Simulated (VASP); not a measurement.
OSZICAR of a VASP run on ZrO$_{2}$ (space group Fm-3m):

OSZICAR:
```
       N       E                     dE             d eps       ncg     rms          rms(c)
DAV:   1     0.167075170702E+03    0.16708E+03   -0.14974E+04   928   0.158E+03
DAV:   2    -0.541189033483E+02   -0.22119E+03   -0.21942E+03  1224   0.396E+02
DAV:   3    -0.617444623825E+02   -0.76256E+01   -0.76183E+01  1432   0.735E+01
DAV:   4    -0.618869180274E+02   -0.14246E+00   -0.14243E+00  1296   0.812E+00
DAV:   5    -0.618897426669E+02   -0.28246E-02   -0.28246E-02  1216   0.790E-01    0.256E+01
DAV:   6    -0.451643458529E+02    0.16725E+02   -0.20209E+01  1232   0.429E+01    0.821E+00
DAV:   7    -0.463218632248E+02   -0.11575E+01   -0.22805E+00  1000   0.134E+01    0.423E+00
DAV:   8    -0.462603089794E+02    0.61554E-01   -0.20347E+00  1008   0.148E+01    0.227E+00
DAV:   9    -0.456724780213E+02    0.58783E+00   -0.77680E-01   960   0.101E+01    0.118E+00
DAV:  10    -0.457819677616E+02   -0.10949E+00   -0.64289E-02  1064   0.301E+00    0.822E-01
DAV:  11    -0.458351324214E+02   -0.53165E-01   -0.87877E-03  1008   0.100E+00    0.721E-01
DAV:  12    -0.458505399603E+02   -0.15408E-01   -0.23473E-02   960   0.145E+00    0.376E-01
DAV:  13    -0.458555572228E+02   -0.50173E-02   -0.13206E-02   992   0.934E-01    0.534E-02
DAV:  14    -0.458556826570E+02   -0.12543E-03   -0.56288E-04  1016   0.309E-01    0.515E-02
DAV:  15    -0.458557564620E+02   -0.73805E-04   -0.18967E-04   992   0.180E-01    0.512E-02
DAV:  16    -0.458561276341E+02   -0.37117E-03   -0.28993E-04   992   0.165E-01    0.136E-02
DAV:  17    -0.458561204864E+02    0.71477E-05   -0.35045E-05  1328   0.458E-02    0.819E-03
DAV:  18    -0.458561258651E+02   -0.53787E-05   -0.68487E-06  1040   0.215E-02    0.230E-03
DAV:  19    -0.458561260640E+02   -0.19897E-06   -0.56845E-07  1016   0.968E-03    0.172E-03
DAV:  20    -0.458561272608E+02   -0.11968E-05   -0.62777E-07  1016   0.799E-03    0.280E-04
DAV:  21    -0.458561271899E+02    0.70861E-07   -0.20738E-08   608   0.185E-03
   1 F= -.45856127E+02 E0= -.45856127E+02  d E =0.000000E+00
       N       E                     dE             ncg
       N       E                     dE             ncg
       N       E                     dE             ncg
```

### Question
Which electronic solver shows in the log?

### Answer
It is blocked Davidson (ALGO = Normal, or the opening steps of other solvers). The INCAR had ALGO = Normal.

### Question
Can the final energy be trusted as converged?

### Answer
The calculation finished and met its thresholds. It stopped with EDIFF = 1E-7, NELM = 100 (r2SCAN meta-GGA, plane waves, VASP's PBE PAW potentials (set 64)).

The structure comes from a computed database's ZrO2 entry (Fm-3m); how it stands against other phases isn't given here. It was relaxed first.
